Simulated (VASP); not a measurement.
These are HSE06 screened hybrid, VASP's PBE PAW potentials (set 64) (plane waves; VASP 6.6.1) values and carry that method's errors.

Input for VASP

POSCAR:
```
Ga32As31Sb
1
   11.5222104212     0.0000000000     0.0000000000
    0.0000000000    11.5222104212     0.0000000000
    0.0000000000     0.0000000000    11.5222104212
Ga As Sb
32 31 1
Direct
  0.5002351441   0.9991808458   0.9994459726
  0.7497800101   0.2500550545   0.9997907823
  0.7498525909   0.9995652825   0.2500504635
  0.9998993892   0.0000805251   0.0000980592
  0.2494336149   0.2503249041   0.9995458755
  0.4999727921   0.4996236438   0.9999086563
  0.7498181430   0.7508202751   0.9992998466
  0.2488635065   0.9988086696   0.2499415316
  0.4941082691   0.2437792836   0.2452055256
  0.7556058252   0.5055960069   0.2445549299
  0.5001582781   0.9990729132   0.5001882542
  0.7567056167   0.2436389432   0.5071599597
  0.7499534515   0.9988303870   0.7511909300
  0.0008418474   0.4998254829   0.9993221309
  0.2501019532   0.7498794733   0.0001131095
  0.0004311503   0.2500973496   0.2501498013
  0.2498302433   0.4997980523   0.2500522016
  0.5000807465   0.7502227334   0.2503135136
  0.0008851449   0.9989747627   0.4998404281
  0.2489424201   0.2499595237   0.5000242637
  0.4934036800   0.5058784256   0.5074612801
  0.7499510581   0.7504804974   0.4998436501
  0.2501065031   0.0000400996   0.7499654892
  0.5001630279   0.2498145714   0.7510255541
  0.7499206962   0.5000116195   0.7508613981
  0.0009067519   0.7508318791   0.2501935635
  0.0006330538   0.5000361508   0.4998313653
  0.2491831846   0.7508086915   0.4997275010
  0.0011692253   0.2500390678   0.7513803515
  0.2486764346   0.5000921926   0.7514253307
  0.5001104517   0.7510172832   0.7513212929
  0.9999267807   0.7499424846   0.7499150841
  0.6250941487   0.1235915949   0.1237232261
  0.8764480564   0.3747777057   0.1235316115
  0.8767168630   0.1232658486   0.3748273202
  0.1250297625   0.1250427672   0.1249320460
  0.3737770151   0.3749354845   0.1239092775
  0.6247516478   0.6264590629   0.1234910036
  0.8750329794   0.8749560764   0.1250017727
  0.3728429850   0.1227415568   0.3756013155
  0.8766090297   0.6266123809   0.3751603068
  0.6247622160   0.1229737625   0.6270676720
  0.8772741865   0.3754372081   0.6272851874
  0.8749408375   0.1249823160   0.8750671711
  0.1250197658   0.6249786867   0.1250255171
  0.3750342196   0.8749311452   0.1250142957
  0.1249915154   0.3750959377   0.3748637253
  0.3734985160   0.6263723720   0.3750114906
  0.6250328056   0.8749585169   0.3749348197
  0.1247653837   0.1248411666   0.6251506412
  0.3726030436   0.3744134057   0.6274823076
  0.6252462081   0.6269699814   0.6270519081
  0.8750072771   0.8750326742   0.6250080945
  0.3749207729   0.1248815415   0.8752803906
  0.6249868557   0.3750105205   0.8751692875
  0.8750989503   0.6250975049   0.8751698649
  0.1249646186   0.8748824243   0.3750312757
  0.1250783894   0.6251199808   0.6249970776
  0.3749201842   0.8747834081   0.6251440874
  0.1250484806   0.3749885739   0.8754202283
  0.3750106987   0.6249491325   0.8751221676
  0.6249897138   0.8750428748   0.8752923427
  0.1250036206   0.8750200321   0.8749783173
  0.6250632674   0.3748762804   0.3763881540
```

INCAR:
```
AEXX  =  0.25
ALGO  =  Normal
EDIFF  =  1E-5
ENCUT  =  400
GGA  =  PE
HFSCREEN  =  0.2
ISIF  =  0
ISMEAR  =  0
ISPIN  =  2
ISYM  =  0
LASPH  =  .True.
LCHARG  =  .False.
LHFCALC  =  .True.
LMAXMIX  =  4
LORBIT  =  10
LREAL  =  Auto
LWAVE  =  .False.
MAGMOM  =  64*0.0156
NELECT  =  255.0
NELM  =  50
NELMIN  =  4
NUPDOWN  =  1
PREC  =  Normal
PRECFOCK  =  Fast
SIGMA  =  0.05
SYSTEM  =  Ga32As31Sb
```

KPOINTS:
```
Automatic
0
gamma
1 1 1
0 0 0
```

POTCAR, in this order: Ga As Sb (PBE.64 set). Program: vasp_gam. Read from the step before: WAVECAR.

Output of the run:

**OUTCAR**
```
 ion  position               nearest neighbor table
   1  0.500  0.999  0.999-  62 2.48  33 2.48  46 2.49  54 2.50
   2  0.750  0.250  1.000-  55 2.49  44 2.49  33 2.50  34 2.50
   3  0.750  1.000  0.250-  49 2.49  39 2.49  33 2.50  35 2.50
   4  1.000  0.000  0.000-  44 2.49  39 2.49  36 2.49  63 2.50
   5  0.249  0.250  1.000-  60 2.48  37 2.48  36 2.50  54 2.50
   6  0.500  0.500  1.000-  55 2.49  37 2.49  61 2.50  38 2.50
   7  0.750  0.751  0.999-  62 2.48  38 2.49  39 2.50  56 2.50
   8  0.249  0.999  0.250-  57 2.48  40 2.49  46 2.49  36 2.50
   9  0.494  0.244  0.245-  40 2.48  33 2.48  37 2.48  64 2.62
  10  0.756  0.506  0.245-  41 2.48  34 2.48  38 2.48  64 2.62
  11  0.500  0.999  0.500-  49 2.49  59 2.49  42 2.50  40 2.50
  12  0.757  0.244  0.507-  43 2.48  42 2.48  35 2.48  64 2.62
  13  0.750  0.999  0.751-  62 2.48  42 2.48  44 2.49  53 2.49
  14  0.001  0.500  0.999-  60 2.48  34 2.49  45 2.49  56 2.50
  15  0.250  0.750  0.000-  61 2.49  46 2.49  45 2.49  63 2.50
  16  0.000  0.250  0.250-  47 2.49  36 2.49  35 2.50  34 2.50
  17  0.250  0.500  0.250-  47 2.49  37 2.49  45 2.49  48 2.50
  18  0.500  0.750  0.250-  49 2.49  46 2.49  48 2.50  38 2.50
  19  0.001  0.999  0.500-  57 2.48  35 2.48  53 2.49  50 2.50
  20  0.249  0.250  0.500-  47 2.49  50 2.49  40 2.50  51 2.50
  21  0.493  0.506  0.507-  51 2.48  52 2.48  48 2.48  64 2.62
  22  0.750  0.750  0.500-  49 2.49  53 2.49  41 2.50  52 2.50
  23  0.250  0.000  0.750-  59 2.49  50 2.49  54 2.49  63 2.50
  24  0.500  0.250  0.751-  55 2.49  54 2.49  42 2.50  51 2.50
  25  0.750  0.500  0.751-  55 2.49  56 2.49  52 2.50  43 2.50
  26  0.001  0.751  0.250-  57 2.48  41 2.48  45 2.50  39 2.50
  27  0.001  0.500  0.500-  47 2.49  58 2.49  41 2.50  43 2.50
  28  0.249  0.751  0.500-  57 2.48  48 2.48  58 2.50  59 2.50
  29  0.001  0.250  0.751-  60 2.48  43 2.48  44 2.49  50 2.49
  30  0.249  0.500  0.751-  60 2.48  51 2.49  61 2.49  58 2.50
  31  0.500  0.751  0.751-  62 2.48  52 2.48  61 2.49  59 2.50
  32  1.000  0.750  0.750-  58 2.49  53 2.49  56 2.49  63 2.50
  33  0.625  0.124  0.124-   9 2.48   1 2.48   2 2.50   3 2.50
  34  0.876  0.375  0.124-  10 2.48  14 2.49   2 2.50  16 2.50
  35  0.877  0.123  0.375-  12 2.48  19 2.48  16 2.50   3 2.50
  36  0.125  0.125  0.125-  16 2.49   4 2.49   5 2.50   8 2.50
  37  0.374  0.375  0.124-   9 2.48   5 2.48   6 2.49  17 2.49
  38  0.625  0.626  0.123-  10 2.48   7 2.49   6 2.50  18 2.50
  39  0.875  0.875  0.125-   3 2.49   4 2.49   7 2.50  26 2.50
...
```

### OSZICAR
```
       N       E                     dE             d eps       ncg     rms          rms(c)
DAV:   1    -0.313161906855E+03   -0.31316E+03   -0.23987E+01   640   0.130E+01    0.215E+01
DAV:   2    -0.313308369047E+03   -0.14646E+00   -0.62864E-01   720   0.134E+00    0.159E+01
DAV:   3    -0.313263373148E+03    0.44996E-01   -0.32478E-02   728   0.330E-01    0.988E+00
DAV:   4    -0.313256001925E+03    0.73712E-02   -0.17491E-02   736   0.228E-01    0.591E+00
DAV:   5    -0.313257889701E+03   -0.18878E-02   -0.10271E-02   720   0.172E-01    0.349E+00
DAV:   6    -0.313255804882E+03    0.20848E-02   -0.33395E-03   720   0.101E-01    0.205E+00
DAV:   7    -0.313254816175E+03    0.98871E-03   -0.81859E-04   704   0.527E-02    0.120E+00
DAV:   8    -0.313254506528E+03    0.30965E-03   -0.23188E-04   704   0.289E-02    0.697E-01
DAV:   9    -0.313254421548E+03    0.84980E-04   -0.76288E-05   688   0.161E-02    0.407E-01
DAV:  10    -0.313254404170E+03    0.17378E-04   -0.27920E-05   424   0.904E-03    0.239E-01
DAV:  11    -0.313254405419E+03   -0.12487E-05   -0.20137E-05   408   0.679E-03
   1 F= -.31325441E+03 E0= -.31325401E+03  d E =-.785107E-03  mag=     1.0000
```

OUTCAR:
```
------------------------ aborting loop because EDIFF is reached ----------------------------------------
  volume of cell :     1529.70
      direct lattice vectors                 reciprocal lattice vectors
    11.522210421  0.000000000  0.000000000     0.086788903  0.000000000  0.000000000
     0.000000000 11.522210421  0.000000000     0.000000000  0.086788903  0.000000000
     0.000000000  0.000000000 11.522210421     0.000000000  0.000000000  0.086788903
  FREE ENERGIE OF THE ION-ELECTRON SYSTEM (eV)
  ---------------------------------------------------
  free  energy   TOTEN  =      -313.2544054187 eV

  energy  without entropy=     -313.2536203120  energy(sigma->0) =     -313.25401287

  exchange ACFDT corr.  =         0.00000000  see jH, gK, PRB 81, 115126

 total charge

# of ion       s       p       d       tot
------------------------------------------
    1        1.083   1.189   0.137   2.408
    2        1.081   1.179   0.135   2.395
    3        1.081   1.179   0.135   2.394
    4        1.082   1.179   0.135   2.395
    5        1.083   1.189   0.137   2.408
    6        1.081   1.179   0.135   2.395
    7        1.083   1.188   0.137   2.408
    8        1.083   1.189   0.137   2.409
    9        1.089   1.218   0.132   2.439
   10        1.090   1.218   0.132   2.440
   11        1.081   1.178   0.135   2.394
   12        1.090   1.215   0.132   2.437
   13        1.083   1.189   0.137   2.409
   14        1.083   1.189   0.137   2.408
   15        1.082   1.179   0.135   2.396
   16        1.081   1.179   0.135   2.394
   17        1.081   1.179   0.135   2.395
   18        1.081   1.178   0.135   2.394
   19        1.083   1.188   0.136   2.408
   20        1.081   1.178   0.135   2.394
   21        1.090   1.216   0.132   2.438
   22        1.081   1.178   0.135   2.394
   23        1.082   1.179   0.135   2.395
   24        1.081   1.178   0.135   2.394
   25        1.081   1.178   0.135   2.394
   26        1.083   1.189   0.137   2.408
   27        1.081   1.179   0.135   2.394
   28        1.083   1.188   0.136   2.408
   29        1.083   1.189   0.137   2.409
   30        1.083   1.190   0.137   2.410
   31        1.083   1.189   0.137   2.409
   32        1.082   1.179   0.135   2.395
   33        1.210   1.620   0.026   2.856
   34        1.210   1.620   0.026   2.855
   35        1.211   1.618   0.026   2.854
   36        1.210   1.616   0.025   2.852
   37        1.210   1.620   0.026   2.856
   38        1.210   1.619   0.026   2.855
   39        1.210   1.616   0.025   2.852
   40        1.210   1.619   0.026   2.855
   41        1.210   1.620   0.026   2.856
   42        1.210   1.619   0.026   2.855
   43        1.210   1.619   0.026   2.855
   44        1.210   1.616   0.025   2.852
   45        1.210   1.616   0.025   2.852
   46        1.210   1.616   0.025   2.852
   47        1.210   1.620   0.026   2.855
   48        1.210   1.618   0.026   2.854
   49        1.210   1.620   0.026   2.855
   50        1.210   1.617   0.025   2.852
   51        1.210   1.619   0.026   2.855
   52        1.210   1.619   0.026   2.855
   53        1.210   1.617   0.025   2.852
   54        1.210   1.617   0.025   2.852
   55        1.210   1.620   0.026   2.855
   56        1.210   1.617   0.025   2.852
   57        1.210   1.626   0.026   2.863
   58        1.210   1.617   0.025   2.852
   59        1.210   1.617   0.025   2.852
   60        1.210   1.628   0.026   2.863
   61        1.210   1.617   0.025   2.852
   62        1.210   1.627   0.026   2.863
   63        1.210   1.615   0.025   2.850
   64        1.122   1.613   0.028   2.763
--------------------------------------------------
tot         73.284  89.787   5.149 168.219

 magnetization (x)

# of ion       s       p       d       tot
------------------------------------------
    1       -0.001   0.002   0.002   0.003
    2       -0.001   0.002   0.002   0.003
    3       -0.001   0.001   0.002   0.003
    4       -0.001   0.002   0.002   0.004
    5       -0.001   0.003   0.003   0.004
    6       -0.001   0.002   0.002   0.003
    7       -0.001   0.003   0.003   0.004
    8       -0.001   0.002   0.003   0.003
    9       -0.001   0.003   0.003   0.004
   10       -0.001   0.003   0.003   0.004
   11       -0.001   0.001   0.002   0.003
   12       -0.001   0.007   0.004   0.010
   13       -0.001   0.004   0.003   0.005
   14       -0.001   0.002   0.002   0.003
   15       -0.001   0.002   0.002   0.003
   16       -0.001   0.001   0.002   0.003
   17       -0.001   0.002   0.003   0.003
   18       -0.001   0.002   0.003   0.003
   19       -0.001   0.004   0.003   0.006
   20       -0.001   0.002   0.002   0.003
   21       -0.001   0.005   0.003   0.007
...
```
(Selected blocks of OUTCAR.)

The cell is charged, with a uniform compensating background. The supercell is sampled at Γ alone, which is coarse: total energies, pressure and levels can be off, energies of defects by several tenths of an eV.

The cell is a supercell with a defect, built from GaAs (zinc blende): Sb_As, charge +1. The cell's shape comes from a PBE relaxation.
